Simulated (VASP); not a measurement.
Data:

```xyz
1
Lattice="-1.8050 1.8050 1.8050 1.8050 -1.8050 1.8050 1.8050 1.8050 -1.8050" Properties=species:S:1:pos:R:3 pbc="T T T"
Hf     0.0000     0.0000     0.0000
```

The numbers are results of r2SCAN+rVV10, VASP's PBE PAW potentials (set 64) (plane waves; VASP 6.6.1), not measurements. Run with 400 eV cut-off, 13×13×13 Γ-centred mesh, first-order Methfessel-Paxton smearing of 0.10 eV, potentials Hf_pv.

Energy and stress use the plane-wave basis of the starting cell.

Question: The ions, cell shape and volume are relaxed. Which structure does the run end with?

Answer: 
```xyz
1
Lattice="-1.7629 1.7629 1.7629 1.7629 -1.7629 1.7629 1.7629 1.7629 -1.7629" Properties=species:S:1:pos:R:3 pbc="T T T"
Hf     0.0000     0.0000     0.0000
```
Space group Im-3m (229), at a tolerance of 0.03 Å.

Question: How do energy and volume change from the first to the last step?

Answer: The energy (σ→0) changes by -36.5 meV/atom and the volume by -6.8 %, in 3 ionic steps.

The structure comes from a measured Hf entry (Im-3m) of the Crystallography Open Database, whose conditions weren't checked. Body-centred cubic is hafnium's high-temperature phase; at room temperature and pressure the metal is hexagonal close-packed. The run is static, so part of the shrinkage may be thermal expansion that it leaves out. This run relaxes it. Symmetry was kept, so distortions that lower it aren't found.
